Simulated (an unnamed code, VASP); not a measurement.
# Cross-check of InAsI2 (honeycomb InAs sheet capped with I on both sides) between VASP and the unnamed code, part 2 of 2

One calculation is typed for both programs; each brings its own data sets. How far apart do they land? Of the first pair: The structure shown is the start of the unnamed-code relaxation below; VASP solves that cell, so the two are compared at the walk's first step.

VASP 6.6.1 and the unnamed code.

So far. Step 4 (Side by side): The forces differ by 5.9 meV/Å r.m.s., which is 2.3 % of the r.m.s. force of 0.252 eV/Å (both taken over all components). Where the cell holds vacuum, a pressure given here is an average over it and none of the material. Step 5 (unnamed code: relaxation, PBE): This is the run of step 2 again, met here at its other cell.

### Step 6. VASP: single point, PBE, cell relaxed in part, pair 2

Level of this step: PBE; plane waves and PAW (In_d, As, I) (VASP).

The same cell, functional, mesh and smearing now go to VASP, with its own data sets.

Input file INCAR:

```
SYSTEM = InAsI2
PREC = Accurate
ENCUT = 500
EDIFF = 1E-06
NELM = 120
ISMEAR = -1
SIGMA = 0.05
LREAL = .FALSE.
ALGO = Normal
GGA = PE
NBANDS = 22
LORBIT = 11
LWAVE = .FALSE.
LCHARG = .FALSE.
ISIF = 2
LASPH = .TRUE.
GGA_COMPAT = .FALSE.
```

Input file POSCAR:

```
InAsI2
1.0
    4.5967678340     -0.0000002873      0.0000000000
   -2.2983836682      3.9809178631      0.0000000000
    0.0000000000      0.0000000000     18.9900000000
In As I
1 1 2
Direct
    0.3333333333      0.6666666667      0.5174657677
    0.6666666666      0.3333333334      0.4786550486
    0.3333333333      0.6666666667      0.6610094338
    0.6666666666      0.3333333334      0.3428697499
```

Input file KPOINTS:

```
Automatic mesh
0
Gamma
4 4 1
0 0 0
```

The projector-augmented-wave data sets are In_d, As and I (PBE family, release 64).

Started as:

```console
$ mpirun -np 1 vasp_std
```

Numbers of over 12 decimals in the logs are rounded to 6 here.

The program printed:

```text
[... set-up lines as in an earlier step ...]
 entering main loop
       N       E                     dE             d eps       ncg     rms          rms(c)
DAV:   1     0.230886285063E+03    0.23089E+03   -0.11102E+04   176   0.107E+03
DAV:   2     0.127347804409E+02   -0.21815E+03   -0.21136E+03   258   0.242E+02
DAV:   3    -0.104074787660E+02   -0.23142E+02   -0.22936E+02   212   0.909E+01
DAV:   4    -0.113986849505E+02   -0.99121E+00   -0.99016E+00   258   0.255E+01
[...]
DAV:  22    -0.110984304482E+02   -0.10534E-05   -0.63323E-08   136   0.176E-03    0.103E-03
DAV:  23    -0.110984338665E+02   -0.34183E-05   -0.11032E-07   142   0.119E-03    0.945E-04
DAV:  24    -0.110984339132E+02   -0.46763E-07   -0.11868E-08   154   0.580E-04
   1 F= -.11098434E+02 E0= -.11092040E+02  d E =-.127875E-01
```

OUTCAR, selected parts (step 6):

```text
  Total       -0.0828934     -0.0828934     -0.1801821      0.0000000      0.0000000      0.0000000
  in kB       -0.3821817     -0.3821817     -0.8307331      0.0000000      0.0000000      0.0000000
  external PRESSURE =      -0.5316988 kB  Pullay stress =       0.0000000 kB

 POSITION                                       TOTAL-FORCE (eV/Angst)
 -----------------------------------------------------------------------------------
      0.00000      2.65395      9.82667         0.000000     -0.000000      0.035268
      2.29838      1.32697      9.08966        -0.000000      0.000000     -0.003153
      0.00000      2.65395     12.55257         0.000000      0.000000     -0.044851
      2.29838      1.32697      6.51110        -0.000000     -0.000000      0.012736
 -----------------------------------------------------------------------------------
    total drift:                                0.000001     -0.000000     -0.000159

  FREE ENERGIE OF THE ION-ELECTRON SYSTEM (eV)
  ---------------------------------------------------
  free  energy   TOTEN  =       -11.0984339132 eV

  energy  without entropy=      -11.0856464599  energy(sigma->0) =      -11.09204019

[... 1 part as in an earlier step ...]

[... 2 further parts left out ...]
[key lines of the parts left out:]
E-fermi :  -1.9897
```

### Step 7. Side by side

What differs besides the data sets and the points named for the pairs above, as far as they apply: the data sets hold 62 valence electrons in the unnamed code (on its PAW soft_1 files) and 32 in VASP; the cutoff is 420 eV in the unnamed code and 500 eV in VASP; the unnamed code's pressure holds a Pulay correction, VASP's none. Total energies have different zeros and are not compared.

Both answers:

```tsv
quantity	unnamed code	VASP	difference
pressure (GPa)	-0.06	-0.05	-0.01
```

The largest component of a force difference here is 16 meV/Å. Where the cell holds vacuum, a pressure given here is an average over it and none of the material.

### Step 8. The unnamed code: relaxation, PBE

The two programs are compared at the cell with which this relaxation starts, whose forces are those of its first step.

The structure compared here is the start of the unnamed-code relaxation; VASP solves that cell, so the two are compared at the walk's first step.

Input file input.yaml:

```yaml
crystal:
  lattice:
    - [4.596767834, -2.873e-07, 0.0]
    - [-2.2983836682, 3.9809178631, 0.0]
    - [0.0, 0.0, 18.99]
  atoms:
    - { symbol: In, position: [0.3333333333, 0.6666666667, 0.5174657677] }
    - { symbol: As, position: [0.6666666667, 0.3333333333, 0.4786550486] }
    - { symbol: I, position: [0.3333333333, 0.6666666667, 0.6610094338] }
    - { symbol: I, position: [0.6666666667, 0.3333333333, 0.3428697499] }
kpoints:
  mp_grid: { grid: [6, 6, 1] }
scf:
  occupations: { method: fermi_dirac, width: 0.05 }
  max_iter: 100
  lower_state_search: "off"
hamiltonian:
  xc: pbe
  pseudopotentials: { kind: paw, paw: { folder: soft_1 } }
relax:
  adjacent_minimum: "off"
  f_tol: 0.01
  max_steps: 60
  cell: { fix: [c, alpha, beta] }
```

Started as:

```console
$ dft run input.yaml --threads 4 --pin off --max-ram 10240MiB --backend cpu --events-out ev --progress --plain --runs-dir out
```

The program printed:

```text
[...]
Crystal: 4 atoms, lattice volume = 347.505 Å³
Basis set: ecut = 420 eV, 6837 PW (Γ), exchange–correlation on 64×64×256 points (8 copies of the dense FFT grid, shifted against one another)
Bands: 38, of which v1, the nominal top of the filled ones, is band 31 counted from 1 (30 counted from 0)
Symmetry: 6 space group operations
[...]
k-points: 7 of 36 (time reversal used)
[...]
--- Relaxed structure (5 steps of the walk, 5 accepted, 1 SCFs on fresh bases) ---
[...]
cell:  # Å, volume = 341.8105 Å³
    - [4.558951, -2.849312182676609e-7, 0]
    - [-2.279475, 3.948167, 0]
    - [0, 0, 18.99]
  atoms:
    - { symbol: In, position: [0.333333, 0.666667, 0.518548] }
    - { symbol: As, position: [0.666667, 0.333333, 0.477879] }
    - { symbol: I, position: [0.333333, 0.666667, 0.661250] }
    - { symbol: I, position: [0.666667, 0.333333, 0.342323] }
[key lines of the parts left out:]
SCF converged after 6 iterations
Free energy (F): -25480.947501 eV
Fermi energy:    -0.752542 eV
P = ⅓ Tr σ = -0.0018 GPa (-0.018 kbar)
```

The job ended after 9.7 s (4 threads of AMD EPYC 9R14 (Zen 4), shared host; peak memory 0.8 GiB).

### Step 9. VASP: single point, PBE, start cell, pair 3

The same cell, functional, mesh and smearing now go to VASP, with its own data sets.

INCAR, as its differences from that of step 6:

```diff
@@ -2,3 +2,3 @@
 PREC = Accurate
-ENCUT = 500
+ENCUT = 400
 EDIFF = 1E-06
```

Input file POSCAR:

```
InAsI2
1.0
    4.5967680000      0.0000000000      0.0000000000
   -2.2983840000      3.9809180000      0.0000000000
    0.0000000000      0.0000000000     18.9900000000
In As I
1 1 2
Direct
    0.3333332915      0.6666665829      0.5174657715
    0.6666666248      0.3333332496      0.4786550290
    0.3333332915      0.6666665829      0.6610094260
    0.6666666248      0.3333332496      0.3428697736
```

Input file KPOINTS:

```
Automatic mesh
0
Gamma
6 6 1
0 0 0
```

Started as:

```console
$ mpirun -np 1 vasp_std
```

The program printed:

```text
[... set-up lines as in an earlier step ...]
 entering main loop
       N       E                     dE             d eps       ncg     rms          rms(c)
DAV:   1     0.216020788938E+03    0.21602E+03   -0.10387E+04   316   0.921E+02
DAV:   2     0.123709212384E+02   -0.20365E+03   -0.19735E+03   412   0.228E+02
DAV:   3    -0.104037046881E+02   -0.22775E+02   -0.22550E+02   368   0.887E+01
DAV:   4    -0.114503785298E+02   -0.10467E+01   -0.10447E+01   466   0.249E+01
[...]
DAV:  23    -0.111360777597E+02   -0.24262E-05   -0.35670E-07   262   0.289E-03    0.458E-03
DAV:  24    -0.111360821365E+02   -0.43768E-05   -0.18692E-07   238   0.306E-03    0.165E-03
DAV:  25    -0.111360828158E+02   -0.67927E-06   -0.40862E-08   268   0.156E-03
   1 F= -.11136083E+02 E0= -.11132195E+02  d E =-.777619E-02
```

Parts of OUTCAR (step 9):

```text
  Total       -0.2999524     -0.2999525     -0.2364739      0.0000000      0.0000000      0.0000000
  in kB       -1.3829363     -1.3829364     -1.0902675      0.0000000      0.0000000      0.0000000
  external PRESSURE =      -1.2853801 kB  Pullay stress =       0.0000000 kB

 POSITION                                       TOTAL-FORCE (eV/Angst)
 -----------------------------------------------------------------------------------
      0.00000      2.65394      9.82668         0.000000     -0.000000      0.144245
      2.29838      1.32697      9.08966         0.000000     -0.000000     -0.042136
      0.00000      2.65394     12.55257        -0.000000      0.000000     -0.094719
      2.29838      1.32697      6.51110        -0.000000      0.000000     -0.007389
 -----------------------------------------------------------------------------------
    total drift:                               -0.000000      0.000598     -0.000771

  FREE ENERGIE OF THE ION-ELECTRON SYSTEM (eV)
  ---------------------------------------------------
  free  energy   TOTEN  =       -11.1360828158 eV

  energy  without entropy=      -11.1283066251  energy(sigma->0) =      -11.13219472

[... 3 further parts left out ...]
[key lines of the parts left out:]
E-fermi :  -1.9672
```

### Step 10. Differences

What differs besides the data sets and the points named for the pairs above, as far as they apply: the data sets hold 62 valence electrons in the unnamed code (on its PAW soft_1 files) and 32 in VASP. Total energies have different zeros and are not compared.

Forces (eV/Å; atoms numbered as in POSCAR):

```tsv
atom	unnamed code x, y, z	VASP x, y, z
In1	0.000, 0.000, 0.138	0.000, 0.000, 0.144
As2	0.000, 0.000, -0.052	0.000, 0.000, -0.042
I3	0.000, 0.000, -0.095	0.000, 0.000, -0.095
I4	0.000, 0.000, 0.008	0.000, 0.000, -0.007
```

The forces differ by 5.6 meV/Å r.m.s., which is 11.0 % of the r.m.s. force of 0.051 eV/Å (both taken over all components). Where the cell holds vacuum, a pressure given here is an average over it and none of the material.

### Step 11. Outcome

```json
{
 "r.m.s. force difference (single point, PBE, start cell, pair 1)": "2.3 % of the r.m.s. force",
 "difference in pressure (single point, PBE, cell relaxed in part, pair 2)": "-0.0053 GPa",
 "r.m.s. force difference (single point, PBE, start cell, pair 3)": "5.6 meV/Å"
}
```

The r.m.s. force difference is 2.3 % of the r.m.s. force (single point, PBE, start cell, pair 1), within the 3 % picked in this series as the mark of a large difference. The data sets hold unlike numbers of valence electrons (62 in the unnamed code and 32 in VASP), so part of the differences may come from the potentials. 1 further pair of this series is not shown here. How closely two codes agree says nothing of how well the functional describes the real material.

[Lines on the potential files, build, host, timing and source positions are cut from VASP's logs without a mark.]

[Logs are printed without paths, hosts, clocks, repeated set-up lines and the standing remarks that a program may print on its own settings, such as how far it seeks lower states.]

[Hosts, paths, dates, database ids (printed as entryN), source tags and the programs' standing remarks are cut or masked in the printed files.]

[VASP runs that did not converge can be left out without a line of their own.]
